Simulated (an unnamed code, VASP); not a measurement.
# InP: VASP beside the unnamed code

Wanted: the spread between two codes on one cell, functional and k mesh. The structure shown is the end of the unnamed-code relaxation below.

Calculated with the unnamed code; plane waves, with VASP 6.6.1 beside it; PBEsol.

### Step 1. The starting structure

The structure is tetragonal, space group I-4m2 (No. 119). The conventional cell has a = 4.074 Å, b = 4.074 Å, c = 6.006 Å, α = 90.00°, β = 90.00°, γ = 90.00°. In has 4 P at 2.53 Å nearest. Nearest to P lie 4 In at 2.53 Å. Farther neighbours are not listed.

### Step 2. The unnamed code: relaxation, PBEsol

The unnamed code runs on its PAW soft_1 files.

This run makes the geometry at which the two programs are then compared.

The input, input.yaml:

```yaml
crystal:
  lattice:
    - [4.07369732, 0.0, 0.0]
    - [0.0, 4.07369732, 0.0]
    - [0.0, 0.0, 5.949194812]
  atoms:
    - { symbol: In, position: [0.0, 0.0, 0.0] }
    - { symbol: In, position: [0.5, 0.5, 0.5] }
    - { symbol: P, position: [0.5, 0.0, 0.75] }
    - { symbol: P, position: [1.0, 0.5, 0.25] }
kpoints:
  mp_grid: { grid: [7, 7, 5] }
scf:
  occupations: { method: fermi_dirac, width: 0.02 }
hamiltonian:
  xc: pbesol
  pseudopotentials: { kind: paw, paw: { folder: soft_1 }, xc_functional: pbe }
basis:
  ecutwfc: 600
output:
  forces: true
  stress: true
  write_density: true
  write_potential: true
  elf: true
  volumetric_format: npy
relax:
  f_tol: 0.005
  max_steps: 70
  cell: { stress_tol: 0.02, p_target: 0, fix: [a, b, alpha, beta, gamma] }
```

Run with:

```console
dft run input.yaml --threads 8 --pin off --max-ram 18432MiB --backend cpu --events-out ev --progress --plain --runs-dir out
```

Numbers of over 12 decimals in the logs are rounded to 6 here.

Output:

```text
Engine: dft, aarch64-unknown-linux-gnu
Pseudopotentials: kind: paw
Pseudopotential: In, paw, valence charge 13, recommended cutoff 420 eV (normal), soft_1/In.paw
Pseudopotential: P, paw, valence charge 5, recommended cutoff 420 eV (normal), soft_1/P.paw
Functional definition: PBEsol
  exchange = pbesol_x
  correlation = pbesol_c
Crystal: 4 atoms, lattice volume = 98.727 Å³
Basis set: ecut = 600 eV, 3299 PW (Γ), exchange–correlation on 72×72×96 points (8 copies of the dense FFT grid, shifted against one another)
Bands: 22, of which v1, the nominal top of the filled ones, is band 18 counted from 1 (17 counted from 0)
Symmetry: 16 space group operations
Space group: I-4m2 (ITA 119), of the structure as read, at distance tolerance 4.6e-5 Å
k-points: 30 of 245 (time reversal used)
Non-local potential: In, projectors of the file, l = 0: 2, l = 1: 2, l = 2: 2, l = 3: 1
Non-local potential: P, projectors of the file, l = 0: 2, l = 1: 2, l = 2: 1
PAW form: soft (Blöchl's): semilocal exchange-correlation on the pseudo side does not see the compensation charge
PAW frozen core: In, regenerated for the run's functional, and the local potential with it (the file was generated under x = pbe(κ = 0.804, μ = 0.219515), c = pbe(β = 0.066725))
PAW frozen core: P, regenerated for the run's functional, and the local potential with it (the file was generated under x = pbe(κ = 0.804, μ = 0.219515), c = pbe(β = 0.066725))
PAW one-centre angular grid: In, 590 points (default); XC on 64 Gauss nodes
PAW one-centre angular grid: P, 110 points (default); XC on 64 Gauss nodes
Initial density: superposition of atomic densities (chi_scale 0.1, normalization cell, long waves kept (reshape's long-wave potential 0.00 eV rms))
Initial wavefunctions: pseudopotential atomic-orbital guess
Functional: x = pbesol(κ = 0.804, μ = 0.123457), c = pbesol(β = 0.046)
SCF iter   1: F=—  HF=-12532.279672 eV  |F-HF|=—  |Δ(HF+E_count)|=         —  Δρ=3.37e-2  dr2=1.56e0  ethr=3.10e-3  ⟨swp⟩=8.1  Hψ=3783  notcnv=0
preconditioner: auto → Resta (q_TF=auto, 2.306 Å⁻¹)  ε∞=4.0  [insulator: Δε(μ)=0.957 eV  Ē_g=13.039 eV  σ=0.020 eV  W_gap=1.00  n_scr=20 (ndim 8)  ℏωp=22.4 eV  f_vac=0.000  D(μ)=0.00/eV (n_scr^D=0)  ε∞_Penn≈4.0]
SCF iter   2: F=—  HF=-12531.887560 eV  |F-HF|=—  |Δ(HF+E_count)|=   3.92e-1  Δρ=1.82e-2  dr2=3.26e-1  ethr=3.10e-3  ⟨swp⟩=3.4  Hψ=1231  notcnv=0
SCF iter   3: F=—  HF=-12531.825532 eV  |F-HF|=—  |Δ(HF+E_count)|=   6.20e-2  Δρ=4.06e-3  dr2=1.89e-2  ethr=9.07e-4  ⟨swp⟩=2.4  Hψ=938  notcnv=0
SCF iter   4: F=—  HF=-12531.826503 eV  |F-HF|=—  |Δ(HF+E_count)|=   9.72e-4  Δρ=8.69e-4  dr2=1.13e-3  ethr=5.25e-5  ⟨swp⟩=3.1  Hψ=1162  notcnv=0
SCF iter   5: F=—  HF=-12531.827226 eV  |F-HF|=—  |Δ(HF+E_count)|=   7.23e-4  Δρ=3.20e-4  dr2=1.05e-4  ethr=3.13e-6  ⟨swp⟩=2.7  Hψ=1274  notcnv=0
SCF iter   6: F=—  HF=-12531.827337 eV  |F-HF|=—  |Δ(HF+E_count)|=   1.11e-4  Δρ=3.27e-5  dr2=6.91e-7  ethr=2.92e-7  ⟨swp⟩=3.0  Hψ=1222  notcnv=0
SCF iter   7: F=—  HF=-12531.827332 eV  |F-HF|=—  |Δ(HF+E_count)|=   4.77e-6  Δρ=4.65e-6  dr2=1.97e-8  ethr=2.78e-10  ⟨swp⟩=11.1  Hψ=4952  notcnv=0
SCF iter   8: F=-12531.827332 eV  HF=-12531.827332 eV  |F-HF|=1.17e-9  |Δ(HF+E_count)|=   2.80e-8  Δρ=7.88e-7  dr2=8.64e-10  ethr=5.46e-11  ⟨swp⟩=6.8  Hψ=4065  notcnv=0
SCF 1 converged in 8 iterations: F = -12531.827332 eV  dr2 = 8.64e-10
  greatest PAW one-centre occupation: 0.981 electrons in one spin orbital (limit 2), on the In atom at site 1 (counted from 0), in its partial waves of l = 2
relax step   1: F+E_penalty+E_count = -12531.82733185 eV  Δ(F+E_penalty+E_count) = +0.000e0 eV  max|allowed force component| = 6.072e-17 eV/Å  Δτ_max = 0.0000 Å  P = +2.007 GPa  Ω = 98.727 Å³  fix = [a, b, alpha, beta, gamma]  reactions: a +2.491, b +2.491 GPa  (8 SCF iters, dr2 threshold 1.00e-7 eV, accepted)
[...]
relax step   2: F+E_penalty+E_count = -12531.83031653 eV  Δ(F+E_penalty+E_count) = -2.985e-3 eV  max|allowed force component| = 1.110e-16 eV/Å  Δτ_max = 0.0000 Å  P = +1.199 GPa  Ω = 99.779 Å³  energy of the carried Pulay correction = -2.750e-5 eV  fix = [a, b, alpha, beta, gamma]  reactions: a +1.858, b +1.858 GPa  (5 SCF iters, dr2 threshold 4.00e-7 eV, accepted)
[...]
relax step   3: F+E_penalty+E_count = -12531.83035856 eV  Δ(F+E_penalty+E_count) = -4.203e-5 eV  max|allowed force component| = 9.194e-17 eV/Å  Δτ_max = 0.0000 Å  P = +1.279 GPa  Ω = 99.673 Å³  energy of the carried Pulay correction = -2.473e-5 eV  fix = [a, b, alpha, beta, gamma]  reactions: a +1.920, b +1.920 GPa  (4 SCF iters, dr2 threshold 3.42e-8 eV, accepted)
[...]
relax step   4: F+E_penalty+E_count = -12531.83038450 eV  Δ(F+E_penalty+E_count) = -2.595e-5 eV  max|allowed force component| = 1.093e-16 eV/Å  Δτ_max = 0.0000 Å  P = +1.280 GPa  Ω = 99.673 Å³  fix = [a, b, alpha, beta, gamma]  reactions: a +1.920, b +1.920 GPa  stress off target by 8.48e-4 GPa on what of the cell is left free  SCF on the basis re-selected at this cell (its energy is not comparable with the rows above)  (6 SCF iters)
basis re-selected at this cell: Δ(F+E_penalty+E_count) = -2.595e-5 eV, ΔP = +0.000 GPa vs the last step (what re-selecting the basis moved, of the pressure what is left beyond the Pulay correction that the steps carried, after the strain that the cell walked since its last selection, with what the two solves' SCF thresholds leave and, on support functions, any second-order correction that the steps lacked; it is no m [...]
SCF converged after 6 iterations
Free energy (F): -12531.830385 eV
Harris-Foulkes:  -12531.830385 eV  (|F-HF|=1.82e-12)
Internal energy: -12531.830385 eV  (E = F + TS)
E sigma→0 (E₀):  -12531.830385 eV
Fermi energy:    7.426144 eV
--- Per-component energies (eV) ---
  E_band       = -102.863803
  E_kinetic    = 576.229626
  E_local      = -2651.188823  (includes V_loc(G=0)·N_el)
  E_nonlocal   = 722.202959
  E_hartree    = 1061.537998
  E_xc         = -427.303685
  E_vxc        = -301.005358  (∫ρ·V_xc dr)
  E_paw        = -9363.933945  (= ΣΔE_a)
  E_vpaw       = -572.178108  (= ΣTr[D̂ρ^β])
  E_aug_tail   = -0.000123  (compensation charges beyond the density's cutoff)
  E_ewald      = -2449.938390
  E_core_change = 0.563999  (= ΣΔE_core)
  E_smearing   = -0.000000  (= −TS)
  E_closure    = -0.000000  (closes the sum)
  Σ components = -12531.830385   (vs F -12531.830385, Δ=0.00e0)
--- Forces (eV/Å), atoms counted from 1 ---
  atom   1  In    -0.00000000    -0.00000000    -0.00000000
  atom   2  In    -0.00000000    -0.00000000    -0.00000000
  atom   3  P      0.00000000     0.00000000     0.00000000
  atom   4  P      0.00000000     0.00000000     0.00000000
  max |Σ_I F_I| component: 4.86e-17 eV/Å
--- Stress (GPa, compression-positive) ---
        1.919732       0.000000       0.000000
        0.000000       1.919732       0.000000
       -0.000000       0.000000      -0.000848
  P = ⅓ Tr σ = 1.2795 GPa (12.795 kbar)
--- Band table (eV; the first three rows and the last of 30) ---
  k-point 0: bands = [... 14 lower, 4.8351, 6.9100, 7.1249, 7.1249, 7.7118, 8.8306, 9.4707, 11.0540]
  k-point 1: bands = [... 14 lower, 4.9863, 5.7378, 6.7713, 6.7713, 8.8363, 8.9421, 9.6607, 10.6914]
  k-point 2: bands = [... 14 lower, 5.4204, 5.4204, 6.0706, 6.0706, 9.3058, 9.9088, 9.9597, 10.0597]
  k-point 29: bands = [... 14 lower, 3.7153, 3.9194, 4.4933, 4.6404, 9.9956, 10.6191, 10.8630, 11.4588]
--- Relaxed structure (3 steps of the walk, 3 accepted, 1 SCFs on fresh bases) ---
  F+E_penalty+E_count = -12531.83038450 eV   max|allowed force component| = 1.093e-16 eV/Å   (the final SCF, on the basis selected at the relaxed cell)
  cell:  # Å, volume = 99.6725 Å³
    - [4.07369732, 0.0, 0]
    - [0.0, 4.07369732, 0]
    - [0, 0, 6.006174]
  atoms:
    - { symbol: In, position: [0, 0, 0] }
    - { symbol: In, position: [0.500000, 0.500000, 0.5] }
    - { symbol: P, position: [0.500000, 0, 0.750000] }
    - { symbol: P, position: [1.000000, 0.500000, 0.25] }
```

Together with a second run for the bands (not shown), it took 11 s on 8 threads of Arm Neoverse V1, shared host.

Reading the cycles: dr2 is the Hartree energy of the density residual (eV), the measure of convergence; HF is the Harris–Foulkes estimate of the energy, which meets the free energy F at convergence.

### Step 3. VASP: single point, PBEsol, pair 1

The same cell, functional, mesh and smearing now go to VASP, with its own data sets.

Lines of VASP's logs that name or quote its potential files are left out.

The input, INCAR:

```
SYSTEM = InP
PREC = Accurate
ENCUT = 500
EDIFF = 1E-06
NELM = 120
ISMEAR = -1
SIGMA = 0.02
LREAL = .FALSE.
ALGO = Normal
GGA = PS
NBANDS = 24
LORBIT = 11
LWAVE = .FALSE.
LCHARG = .FALSE.
ISIF = 2
LASPH = .TRUE.
GGA_COMPAT = .FALSE.
EFERMI = MIDGAP
KPAR = 2
```

The input, POSCAR:

```
InP
1.0
    4.0736973200      0.0000000000      0.0000000000
    0.0000000000      4.0736973200      0.0000000000
    0.0000000000      0.0000000000      6.0061737086
In P
2 2
Direct
    0.0000000000      0.0000000000      0.0000000000
    0.5000000000      0.5000000000      0.5000000000
    0.5000000000      0.0000000000      0.7500000000
    0.0000000000      0.5000000000      0.2500000000
```

The input, KPOINTS:

```
Automatic mesh
0
Gamma
7 7 5
0 0 0
```

Potentials, in the order of the species: In_d and P (PBE family, release 64).

Run with:

```console
mpirun -np 2 vasp_std
```

Output:

```text
[banner, memory and clock lines left out]
running    2 mpi-ranks, on    1 nodes
 distrk:  each k-point on    1 cores,    2 groups
 distr:  one band on    1 cores,    1 groups

 POSCAR found type information on POSCAR InP
 POSCAR found :  2 types and       4 ions
|                                                                             |
|               ----> ADVICE to this user running VASP <----                  |
|                                                                             |
|     You enforced a specific xc type in the INCAR file but a different       |
|     [... a line on the potential file left out ...]
|     I HOPE YOU KNOW WHAT YOU ARE DOING!                                     |
|                                                                             |

 LDA part: xc-table for (Slater+PW92), standard interpolation
 POSCAR, INCAR and KPOINTS ok, starting setup
 FFT: planning ... GRIDC
 FFT: planning ... GRID_SOFT
 FFT: planning ... GRID
 WAVECAR not read
 entering main loop
       N       E                     dE             d eps       ncg     rms          rms(c)
DAV:   1     0.290487882051E+03    0.29049E+03   -0.16253E+04  1440   0.166E+03
DAV:   2     0.764884012247E+01   -0.28284E+03   -0.27591E+03  1504   0.397E+02
DAV:   3    -0.181112876037E+02   -0.25760E+02   -0.25611E+02  1840   0.136E+02
DAV:   4    -0.190504186326E+02   -0.93913E+00   -0.93834E+00  1712   0.279E+01
DAV:   5    -0.191088402903E+02   -0.58422E-01   -0.58418E-01  2312   0.586E+00    0.792E+00
DAV:   6    -0.183526846525E+02    0.75616E+00   -0.15562E+00  1984   0.182E+01    0.453E+00
DAV:   7    -0.182937750775E+02    0.58910E-01   -0.59540E-01  2264   0.517E+00    0.153E+00
DAV:   8    -0.182862341261E+02    0.75410E-02   -0.74896E-02  2208   0.321E+00    0.588E-01
DAV:   9    -0.182855577170E+02    0.67641E-03   -0.91519E-03  2080   0.148E+00    0.215E-01
DAV:  10    -0.182856684298E+02   -0.11071E-03   -0.67596E-04  1920   0.235E-01    0.137E-01
DAV:  11    -0.182857155475E+02   -0.47118E-04   -0.38871E-04  2112   0.195E-01    0.112E-01
DAV:  12    -0.182857174844E+02   -0.19369E-05   -0.34556E-05  1624   0.374E-02    0.393E-02
DAV:  13    -0.182857174940E+02   -0.96247E-08   -0.18264E-06  1536   0.936E-03
   1 F= -.18285717E+02 E0= -.18285717E+02  d E =-.311327E-08
```

From OUTCAR (step 3):

```text
ion  position               nearest neighbor table
   1  0.000  0.000  0.000-   3 2.53   4 2.53   4 2.53   3 2.53
   2  0.500  0.500  0.500-   3 2.53   4 2.53   3 2.53   4 2.53
   3  0.500  0.000  0.750-   1 2.53   2 2.53   2 2.53   1 2.53
   4  0.000  0.500  0.250-   1 2.53   2 2.53   1 2.53   2 2.53

  LATTYP: Found a simple tetragonal cell.
 ALAT       =     4.0736973200
 C/A-ratio  =     1.4743789822

 Subroutine GETGRP returns: Found  8 space group operations
 (whereof  8 operations were pure point group operations)

The static configuration has the point symmetry D_2d.

 Found     30 irreducible k-points:

   k-points           NKPTS =     30   k-points in BZ     NKDIM =     30   number of bands    NBANDS=     24

   dimension x,y,z NGX =    30 NGY =   30 NGZ =   48
   dimension x,y,z NGXF=    60 NGYF=   60 NGZF=   96

   ENCUT  =  500.0 eV  36.75 Ry    6.06 a.u.   7.43  7.43 10.95*2*pi/ulx,y,z

   NELECT =      36.0000    total number of electrons

 k-points in reciprocal lattice and weights: Automatic mesh
   0.00000000  0.00000000  0.00000000       0.004
   0.14285714  0.00000000  0.00000000       0.016
   0.28571429  0.00000000  0.00000000       0.016
   0.42857143  0.00000000  0.00000000       0.016
   0.14285714  0.14285714  0.00000000       0.016
   0.28571429  0.14285714  0.00000000       0.033
   0.42857143  0.14285714  0.00000000       0.033
   0.28571429  0.28571429  0.00000000       0.016
   0.42857143  0.28571429  0.00000000       0.033
[...]
0.42857143  0.28571429  0.40000000       0.065
   0.42857143  0.42857143  0.40000000       0.033

 average (electrostatic) potential at core
       1 -95.3975       2 -95.3975       3 -82.6500       4 -82.6500

 E-fermi :   5.5735

 k-point     1 :       0.0000    0.0000    0.0000
  band No.  band energies     occupation
    ...
     14       2.9797      2.00000
     15       2.9797      2.00000
     16       5.0571      2.00000
     17       5.2715      2.00000
     18       5.2715      2.00000
     19       5.8601      0.00000
     20       6.9771      0.00000
     21       7.6176      0.00000
     22       9.2064      0.00000
     23       9.2064      0.00000
    ...

 k-point     2 :       0.1429    0.0000    0.0000
  band No.  band energies     occupation
    ...
     14       2.3637      2.00000
     15       3.1128      2.00000
     16       3.8609      2.00000
     17       4.6696      2.00000
     18       5.2100      2.00000
     19       6.8833      0.00000
     20       7.3470      0.00000
     21       8.4388      0.00000
     22       9.0501      0.00000
     23       9.3582      0.00000
    ...

 k-point     3 :       0.2857    0.0000    0.0000
  band No.  band energies     occupation
    ...
     14       1.6845      2.00000
     15       2.2243      2.00000
     16       3.4858      2.00000
     17       3.6952      2.00000
     18       4.9898      2.00000
     19       7.6891      0.00000
     20       7.7710      0.00000
     21       9.2035      0.00000
     22       9.7867      0.00000
     23      10.1073      0.00000
    ...

  Total        1.1684377      1.1684377     -0.0287807      0.0000000      0.0000000      0.0000000
  in kB       18.7819531     18.7819531     -0.4626331      0.0000000      0.0000000      0.0000000
  external PRESSURE =      12.3670910 kB  Pullay stress =       0.0000000 kB

  energy-cutoff  :      500.00
  volume of cell :       99.67
      direct lattice vectors                 reciprocal lattice vectors
     4.073697320  0.000000000  0.000000000     0.245477246  0.000000000  0.000000000
     0.000000000  4.073697320  0.000000000     0.000000000  0.245477246  0.000000000
     0.000000000  0.000000000  6.006173709     0.000000000  0.000000000  0.166495351

 POSITION                                       TOTAL-FORCE (eV/Angst)
 -----------------------------------------------------------------------------------
      0.00000      0.00000      0.00000         0.000000      0.000000     -0.000000
      2.03685      2.03685      3.00309        -0.000000      0.000000      0.000000
      2.03685      0.00000      4.50463        -0.000000     -0.000000     -0.000000
      0.00000      2.03685      1.50154        -0.000000     -0.000000     -0.000000
 -----------------------------------------------------------------------------------
    total drift:                                0.000000      0.000000      0.000000

  FREE ENERGIE OF THE ION-ELECTRON SYSTEM (eV)
  ---------------------------------------------------
  free  energy   TOTEN  =       -18.2857174940 eV

  energy  without entropy=      -18.2857174909  energy(sigma->0) =      -18.28571749

 total charge
# of ion       s       p       d       tot
------------------------------------------
    1        0.831   0.784   9.902  11.517
    2        0.831   0.784   9.902  11.517
    3        1.027   1.484   0.000   2.511
    4        1.027   1.484   0.000   2.511
--------------------------------------------------
tot          3.716   4.537  19.804  28.057

[... 3 further parts left out ...]
```

The run ends at a pressure of 1.24 GPa.

### Step 4. Differences

Known differences besides the potentials themselves: the cutoff is 600 eV in the unnamed code and 500 eV in VASP; the unnamed code makes its cores anew for this functional, VASP keeps those of its PBE data sets; the unnamed code's pressure holds a Pulay correction, VASP's none. Total energies have different zeros and are not compared.

Compared:

```
              quantity  unnamed  VASP  difference
        pressure (GPa)    1.28   1.24       +0.04
gap on the k mesh (eV)   0.587  0.589      -0.002
```

A gap on the mesh is an upper bound, since the band edges may lie between its points.

### Step 5. The unnamed code: relaxation, PBEsol

This run makes the geometry at which the two programs are then compared. The cell compared in this pair holds 98.68 Å³, against 99.67 Å³ for the pair before.

The structure compared here is the end of the unnamed-code relaxation.

input.yaml, the sections that differ from step 2:

```yaml
crystal:
  lattice:
    - [4.03212898, 0.0, 0.0]
    - [0.0, 4.03212898, 0.0]
    - [0.0, 0.0, 5.984466718]
  atoms:
    - { symbol: In, position: [0.0, 0.0, 0.0] }
    - { symbol: In, position: [0.5, 0.5, 0.5] }
    - { symbol: P, position: [0.5, 0.0, 0.75] }
    - { symbol: P, position: [1.0, 0.5, 0.25] }
output:
  forces: true
  stress: true
# kpoints, scf, hamiltonian, basis, relax: as in step 2
```

Run with:

```console
dft run input.yaml --threads 8 --pin off --max-ram 18432MiB --backend cpu --events-out ev --progress --plain --runs-dir out
```

Output:

```text
[...]
Crystal: 4 atoms, lattice volume = 97.296 Å³
Basis set: ecut = 600 eV, 3195 PW (Γ), exchange–correlation on 72×72×96 points (8 copies of the dense FFT grid, shifted against one another)
Bands: 22, of which v1, the nominal top of the filled ones, is band 18 counted from 1 (17 counted from 0)
Symmetry: 16 space group operations
[...]
k-points: 30 of 245 (time reversal used)
[...]
0.000000      -0.000000      -0.002607
  P = ⅓ Tr σ = 1.9680 GPa (19.680 kbar)
--- Relaxed structure (3 steps of the walk, 3 accepted, 1 SCFs on fresh bases) ---
[...]
cell:  # Å, volume = 98.6771 Å³
    - [4.03212898, 0.0, 0]
    - [0.0, 4.03212898, 0]
    - [0, 0, 6.069428]
  atoms:
    - { symbol: In, position: [0, 0, 0] }
    - { symbol: In, position: [0.5, 0.5, 0.500000] }
    - { symbol: P, position: [0.5, 0, 0.750000] }
    - { symbol: P, position: [1.0, 0.5, 0.250000] }
[key lines of the parts left out:]
SCF converged after 6 iterations
Free energy (F): -12531.799499 eV
Fermi energy:    7.596655 eV
```

Together with a second run for the bands (not shown), it took 9.4 s on 8 threads of Arm Neoverse V1, shared host.

(Continued in part 2 of 2.)

[Lines on the potential files, build, host, timing and source positions are cut from VASP's logs without a mark.]

[Logs are printed without paths, hosts, clocks, repeated set-up lines and the standing remarks that a program may print on its own settings, such as how far it seeks lower states.]

[Hosts, paths, dates, database ids (printed as entryN), source tags and the programs' standing remarks are cut or masked in the printed files.]

[VASP runs that did not converge can be left out without a line of their own.]
